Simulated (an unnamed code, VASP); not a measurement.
# Be2Al: VASP beside the unnamed code, part 2 of 2

Wanted: the spread between two codes on one cell, functional and k mesh. The cell is generated by rule, not measured, and may not be a known phase. Of the first pair: The cell is taken from a series of runs on this material, whose earlier steps may have relaxed, scaled, displaced or heated it; both programs get it as it stands.

VASP 6.6.1 and the unnamed code.

So far: Starting point; VASP: relaxation of cell and atoms, PBEsol, pair 1; the unnamed code: relaxation of cell and atoms, PBEsol, pair 1; Differences.

## 5. The unnamed code: relaxation of cell and atoms, PBEsol, pair 2

Level of this step: the unnamed code beside VASP: Kohn-Sham DFT, plane waves, PBEsol (unnamed code).

The relaxed volume is the usual yardstick between codes: in a stiff, nearly cubic crystal its relative difference is about their pressure difference at one cell divided by the bulk modulus.

The cell is taken from a series of runs on this material, whose earlier steps may have relaxed, scaled, displaced or heated it; both programs get it as it stands.

The input, input.yaml:

```yaml
crystal:
  lattice:
    - [3.7413910897, 0.0, 0.0]
    - [0.0, 4.3007847965, 0.0]
    - [0.0, 0.0, 4.4000428685]
  atoms:
    - { symbol: Be, position: [0.5, 0.250094945, 0.1183106001] }
    - { symbol: Be, position: [0.0, 0.750094945, 0.8816893999] }
    - { symbol: Be, position: [0.5, 0.749905055, 0.1183106001] }
    - { symbol: Be, position: [0.0, 0.249905055, 0.8816893999] }
    - { symbol: Al, position: [0.0, 0.5, 0.393808925] }
    - { symbol: Al, position: [0.5, 0.0, 0.606191075] }
kpoints:
  mp_grid: { grid: [8, 8, 8] }
hamiltonian:
  xc: pbesol
scf:
  occupations: { method: methfessel_paxton, width: 0.15 }
output:
  forces: true
  stress: true
  eigenvalues: true
relax:
  adjacent_minimum: "off"
  f_tol: 0.001
  max_steps: 60
  cell: { stress_tol: 0.01 }
```

Started as:

```console
$ dft run input.yaml --threads 4 --pin off --max-ram 7168MiB --backend cpu --events-out ev --progress --plain --runs-dir out
```

Numbers of over 12 decimals in the logs are rounded to 6 here.

The log of the run:

```text
[...]
Crystal: 6 atoms, lattice volume = 70.801 Å³
Basis set: ecut = 420 eV, 1377 PW (Γ), exchange–correlation on 54×60×60 points (8 copies of the dense FFT grid, shifted against one another)
Bands: 13, of which v1, the nominal top of the filled ones, is band 7 counted from 1 (6 counted from 0)
Symmetry: 8 space group operations
[...]
k-points: 125 of 512
[...]
cell:  # Å, volume = 71.0808 Å³
    - [3.736861, 0, 0]
    - [0, 4.326818, 0]
    - [0, 0, 4.396191]
  atoms:
    - { symbol: Be, position: [0.500000, 0.250048, 0.119675] }
    - { symbol: Be, position: [0, 0.750048, 0.880325] }
    - { symbol: Be, position: [0.500000, 0.749952, 0.119675] }
    - { symbol: Be, position: [0, 0.249952, 0.880325] }
    - { symbol: Al, position: [0, 0.500000, 0.392466] }
    - { symbol: Al, position: [0.500000, 0, 0.607534] }
[key lines of the parts left out:]
SCF converged after 5 iterations
Free energy (F): -1408.507281 eV
Fermi energy:    6.665417 eV
P = ⅓ Tr σ = 0.0008 GPa (0.008 kbar)
```

Wall time 10 s (4 threads of Arm Neoverse V1, shared host).

## 6. VASP: relaxation of cell and atoms, PBEsol, pair 2

The same cell, functional, mesh and smearing now go to VASP, with its own data sets.

The input, INCAR:

```
SYSTEM = Be2Al
PREC = Accurate
ENCUT = 600
EDIFF = 1E-07
NELM = 120
ISMEAR = 1
SIGMA = 0.15
LREAL = .FALSE.
ALGO = Normal
GGA = PS
NBANDS = 13
LORBIT = 11
LWAVE = .FALSE.
LCHARG = .FALSE.
ISIF = 3
IBRION = 2
NSW = 80
EDIFFG = -0.005
LASPH = .TRUE.
GGA_COMPAT = .FALSE.
NELMIN = 4
KPAR = 2
```

The input, POSCAR:

```
Be2Al
1.0
    3.7413910000      0.0000000000      0.0000000000
    0.0000000000      4.3007850000      0.0000000000
    0.0000000000      0.0000000000      4.4000430000
Be Al
4 2
Direct
    0.5000001336      0.2500950408      0.1183106620
    0.0000000000      0.7500949245      0.8816893380
    0.5000001336      0.7499049592      0.1183106620
    0.0000000000      0.2499050755      0.8816893380
    0.0000000000      0.4999998837      0.3938088787
    0.5000001336      0.0000000000      0.6061911213
```

The input, KPOINTS:

```
Automatic mesh
0
Gamma
8 8 8
0 0 0
```

The projector-augmented-wave data sets are Be and Al (PBE family, release 64).

Started as:

```console
$ mpirun -np 2 vasp_std
```

The log of the run:

```text
[banner, memory and clock lines left out]
running    2 mpi-ranks, on    1 nodes
[...]
[... a notice as in an earlier step ...]

 LDA part: xc-table for (Slater+PW92), standard interpolation
 POSCAR, INCAR and KPOINTS ok, starting setup
[...]
entering main loop
       N       E                     dE             d eps       ncg     rms          rms(c)
DAV:   1     0.116024279984E+02    0.11602E+02   -0.57518E+03  3250   0.987E+02
DAV:   2    -0.213932609758E+02   -0.32996E+02   -0.30022E+02  4164   0.134E+02
DAV:   3    -0.229482686424E+02   -0.15550E+01   -0.15057E+01  4402   0.279E+01
DAV:   4    -0.229746117944E+02   -0.26343E-01   -0.26307E-01  3874   0.410E+00
[...]
DAV:  11    -0.221882526523E+02   -0.28620E-05   -0.14253E-05  4393   0.280E-02    0.138E-02
DAV:  12    -0.221882509253E+02    0.17270E-05   -0.60625E-06  3790   0.125E-02    0.144E-03
DAV:  13    -0.221882509435E+02   -0.18171E-07   -0.22481E-07  3724   0.330E-03
   1 F= -.22188251E+02 E0= -.22188852E+02  d E =-.221883E+02
[... from here on, the cycles between the ionic steps are left out ...]
   2 F= -.22190092E+02 E0= -.22190885E+02  d E =-.184065E-02
   3 F= -.22190340E+02 E0= -.22191201E+02  d E =-.208955E-02
   4 F= -.22190524E+02 E0= -.22191390E+02  d E =-.183583E-03
   5 F= -.22190619E+02 E0= -.22191491E+02  d E =-.278950E-03
   6 F= -.22190622E+02 E0= -.22191494E+02  d E =-.281378E-03
   7 F= -.22190652E+02 E0= -.22191512E+02  d E =-.299977E-04
 trial-energy change:   -0.000030  1 .order   -0.000032   -0.000082    0.000019
 step:   1.1386(harm=  1.1596)  dis= 0.00056  next Energy=   -22.190654 (dE=-0.319E-04)
 reached required accuracy - stopping structural energy minimisation
```

Hardware: 2 MPI ranks of Intel Xeon 6975P-C (Granite Rapids), shared host.

OUTCAR, selected parts (step 6):

```text
  Total       -0.0125649      0.0006045     -0.0179644      0.0000000      0.0000000      0.0000000
  in kB       -0.2825722      0.0135951     -0.4040022      0.0000000      0.0000000      0.0000000
  external PRESSURE =      -0.2243264 kB  Pullay stress =       0.0000000 kB

 POSITION                                       TOTAL-FORCE (eV/Angst)
 -----------------------------------------------------------------------------------
      1.86988      1.08283      0.52674         0.000000     -0.001138      0.000419
      0.00000      3.24776      3.87292         0.000000     -0.001138     -0.000419
      1.86988      3.24704      0.52674         0.000000      0.001138      0.000419
      0.00000      1.08210      3.87292         0.000000      0.001138     -0.000419
      0.00000      2.16493      1.72654         0.000000      0.000000      0.002173
      1.86988      0.00000      2.67312         0.000000      0.000000     -0.002173
 -----------------------------------------------------------------------------------
    total drift:                                0.000012     -0.000006      0.000009

  FREE ENERGIE OF THE ION-ELECTRON SYSTEM (eV)
  ---------------------------------------------------
  free  energy   TOTEN  =       -22.1906518716 eV

  energy  without entropy=      -22.1932329262  energy(sigma->0) =      -22.19151222

[... 2 parts as in an earlier step ...]

[... 2 further parts left out ...]
[key lines of the parts left out:]
E-fermi :   6.1885
```

## 7. Differences

The two programs side by side:

```csv
quantity,unnamed code,VASP,difference
volume (Å³),71.08,71.24,-0.23 %
"edge a after relaxation, in the typed setting (Å)",3.737,3.740,-0.08 %
"edge b after relaxation, in the typed setting (Å)",4.327,4.330,-0.07 %
"edge c after relaxation, in the typed setting (Å)",4.396,4.400,-0.08 %
```

## 8. The unnamed code: relaxation of cell and atoms, PBEsol, pair 3

The relaxed volume is the usual yardstick between codes: in a stiff, nearly cubic crystal its relative difference is about their pressure difference at one cell divided by the bulk modulus. Its start cell is another than that of the pair before, and may be another structure of the material.

The two relaxations start from unlike cells of this crystal, so only their ends are compared.

The input, input.yaml:

```yaml
crystal:
  lattice:
    - [0.0, -2.72517104, -2.72517104]
    - [0.0, 2.72517104, -2.72517104]
    - [5.45034208, 0.0, 0.0]
  atoms:
    - { symbol: Be, position: [-0.0403644389, 0.5403644389, 0.75] }
    - { symbol: Be, position: [0.5403644389, -0.0403644389, 0.25] }
    - { symbol: Be, position: [-0.0403644389, 0.5403644389, 0.25] }
    - { symbol: Be, position: [0.5403644389, -0.0403644389, 0.75] }
    - { symbol: Al, position: [0.468621253, 0.468621253, 0.5] }
    - { symbol: Al, position: [0.031378747, 0.031378747, 0.0] }
kpoints:
  mp_grid: { grid: [8, 8, 6] }
hamiltonian:
  xc: pbesol
scf:
  occupations: { method: methfessel_paxton, width: 0.15 }
output:
  forces: true
  stress: true
  eigenvalues: true
relax:
  adjacent_minimum: "off"
  f_tol: 0.002
  max_steps: 120
  cell: { stress_tol: 0.03 }
```

Started as:

```console
$ dft run input.yaml --threads 4 --pin off --max-ram 7168MiB --backend cpu --events-out ev --progress --plain --runs-dir out
```

The log of the run:

```text
[...]
Crystal: 6 atoms, lattice volume = 80.955 Å³
Basis set: ecut = 420 eV, 1539 PW (Γ), exchange–correlation on 54×54×80 points (8 copies of the dense FFT grid, shifted against one another)
Bands: 13, of which v1, the nominal top of the filled ones, is band 7 counted from 1 (6 counted from 0)
Symmetry: 8 space group operations
[...]
k-points: 84 of 384
[...]
cell:  # Å, volume = 65.2867 Å³
    - [0.0, -3.203377, -1.849452]
    - [0.0, 3.203377, -1.849452]
    - [5.509901, 0.0, 0.0]
  atoms:
    - { symbol: Be, position: [-0.083331, 0.583331, 0.750000] }
    - { symbol: Be, position: [0.583331, -0.083331, 0.25] }
    - { symbol: Be, position: [-0.083331, 0.583331, 0.25] }
    - { symbol: Be, position: [0.583331, -0.083331, 0.750000] }
    - { symbol: Al, position: [0.250000, 0.250000, 0.5] }
    - { symbol: Al, position: [0.250000, 0.250000, 0] }
[key lines of the parts left out:]
SCF converged after 4 iterations
Free energy (F): -1409.071879 eV
Fermi energy:    7.748428 eV
P = ⅓ Tr σ = 0.0012 GPa (0.012 kbar)
```

Elapsed: 31 s, on 4 threads of Arm Neoverse V1, shared host.

## 9. VASP: relaxation of cell and atoms, PBEsol, pair 3

Its own start cell and the same functional, mesh and smearing now go to VASP, with its own data sets.

INCAR is that of step 6.

The input, POSCAR:

```
Be2Al
1.0
    0.0000000000     -3.8502002476     -2.1572782757
    0.0000000000      3.8502002476     -2.1572782757
    4.2852965268      0.0000000000      0.0000000000
Be Al
4 2
Direct
    0.0000202986      0.4999798849      0.7500000917
    0.4999798849      0.0000202986      0.2500000917
    0.0000202986      0.4999798849      0.2500000917
    0.4999798849      0.0000202986      0.7500000917
    0.5003061918      0.5003061918      0.5000000000
    0.9996938082      0.9996938082      0.0000000000
```

The input, KPOINTS:

```
Automatic mesh
0
Gamma
8 8 6
0 0 0
```

Started as:

```console
$ mpirun -np 2 vasp_std
```

The log of the run:

```text
[... set-up lines as in an earlier step ...]
 entering main loop
       N       E                     dE             d eps       ncg     rms          rms(c)
DAV:   1     0.119450694084E+02    0.11945E+02   -0.55084E+03  2184   0.957E+02
DAV:   2    -0.209527947140E+02   -0.32898E+02   -0.30049E+02  2842   0.137E+02
DAV:   3    -0.224804783398E+02   -0.15277E+01   -0.14728E+01  2889   0.281E+01
DAV:   4    -0.225084261596E+02   -0.27948E-01   -0.27917E-01  2545   0.421E+00
[...]
DAV:  11    -0.218730275273E+02   -0.70186E-06   -0.48872E-06  3021   0.180E-02    0.231E-03
DAV:  12    -0.218730273648E+02    0.16254E-06   -0.11604E-07  1988   0.256E-03    0.688E-04
DAV:  13    -0.218730272744E+02    0.90378E-07   -0.12340E-08  1632   0.983E-04
   1 F= -.21873027E+02 E0= -.21873716E+02  d E =-.218730E+02
[...]
N       E                     dE             d eps       ncg     rms          rms(c)
DAV:   1    -0.218730352021E+02   -0.78373E-05   -0.74392E-05  2554   0.535E-02    0.354E-03
DAV:   2    -0.218730345496E+02    0.65244E-06   -0.25842E-06  2739   0.112E-02    0.207E-03
DAV:   3    -0.218730342724E+02    0.27718E-06   -0.46979E-07  2614   0.363E-03    0.678E-04
DAV:   4    -0.218730342407E+02    0.31699E-07   -0.39592E-08  1432   0.143E-03
   2 F= -.21873034E+02 E0= -.21873730E+02  d E =-.696635E-05
 trial-energy change:   -0.000007  1 .order   -0.000007   -0.000013   -0.000002
 step:   1.1323(harm=  1.1323)  dis= 0.00023  next Energy=   -21.873035 (dE=-0.739E-05)
 reached required accuracy - stopping structural energy minimisation
```

OUTCAR, selected parts (step 9):

```text
  Total       -0.0023528     -0.0026915     -0.0042944      0.0000000      0.0000000      0.0000000
  in kB       -0.0529469     -0.0605689     -0.0966420      0.0000000      0.0000000      0.0000000
  external PRESSURE =      -0.0700526 kB  Pullay stress =       0.0000000 kB

 POSITION                                       TOTAL-FORCE (eV/Angst)
 -----------------------------------------------------------------------------------
      3.21364      1.92531     -1.07860         0.000000     -0.001347      0.000000
      1.07121     -1.92531     -1.07860         0.000000      0.001347      0.000000
      1.07121      1.92531     -1.07860         0.000000     -0.001347      0.000000
      3.21364     -1.92531     -1.07860         0.000000      0.001347      0.000000
      2.14242      0.00000     -2.15832         0.000000      0.000000      0.002695
      0.00000      0.00000     -4.31329         0.000000      0.000000     -0.002695
 -----------------------------------------------------------------------------------
    total drift:                                0.000004     -0.000000     -0.000003

  FREE ENERGIE OF THE ION-ELECTRON SYSTEM (eV)
  ---------------------------------------------------
  free  energy   TOTEN  =       -21.8730342407 eV

  energy  without entropy=      -21.8751224218  energy(sigma->0) =      -21.87373030

[... 1 part as in an earlier step ...]

[... 3 further parts left out ...]
[key lines of the parts left out:]
E-fermi :   6.2908
```

## 10. Comparison

Compared:

```csv
quantity,unnamed code,VASP,difference
volume (Å³),65.29,71.20,-8.30 %
"edge a after relaxation, in the typed setting (Å)",3.699,4.414,-16.20 %
"edge c after relaxation, in the typed setting (Å)",5.510,4.285,+28.59 %
```

Found at a tolerance of 0.01 Å, the end structures differ in symmetry: P6/mmm in the unnamed code, Fmmm in VASP.

## 11. Outcome

* difference in volume (relaxation of cell and atoms, PBEsol, pair 1): -0.23 %
* difference in volume (relaxation of cell and atoms, PBEsol, pair 2): -0.23 %
* difference in edge c after relaxation, in the typed setting (relaxation of cell and atoms, PBEsol, pair 3): 29 %

The difference in edge c after relaxation, in the typed setting is 29 % (relaxation of cell and atoms, PBEsol, pair 3), beyond the 1.2 % picked in this series as the mark of a large difference, as far as the stopping tolerances let one tell. The two walks of the relaxation of cell and atoms, PBEsol, pair 3 pair probably ended in different structures or states, so their differences don't measure the programs' agreement. What causes the difference of the relaxation of cell and atoms, PBEsol, pair 3 pair stays open here. 2 further pairs of this series are not shown here. How closely two codes agree says nothing of how well the functional describes the real material.

[Lines on the potential files, build, host, timing and source positions are cut from VASP's logs without a mark.]

[Logs are printed without paths, hosts, clocks, repeated set-up lines and the standing remarks that a program may print on its own settings, such as how far it seeks lower states.]

[Hosts, paths, dates, database ids (printed as entryN), source tags and the programs' standing remarks are cut or masked in the printed files.]

[VASP runs that did not converge can be left out without a line of their own.]
